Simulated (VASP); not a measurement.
Data:

```xyz
1
Lattice="0.0000 1.8092 1.8092 1.8092 0.0000 1.8092 1.8092 1.8092 0.0000" Properties=species:S:1:pos:R:3 pbc="T T T"
Cu     0.0000     0.0000     0.0000
```

These are MS2 meta-GGA, VASP's PBE PAW potentials (set 64) (plane waves; VASP) values and carry that method's errors. Run with 520 eV cut-off, 18×18×18 Γ-centred mesh, first-order Methfessel-Paxton smearing of 0.10 eV, potentials Cu.

Question: The job: Cu (fcc), 1 atom, MS2, static run, 520 eV, 18×18×18 Γ-centred mesh. Roughly how much core time does it take on a busy server core?

Answer: About 80 core-seconds (one run on a shared machine, a rough figure). It had 195 irreducible k-points, 9 bands, up to 332 plane waves and 19 electronic steps.

The compound is Cu in the fcc structure. This cell is one point of a volume scan, at 1.06 of the reference volume.
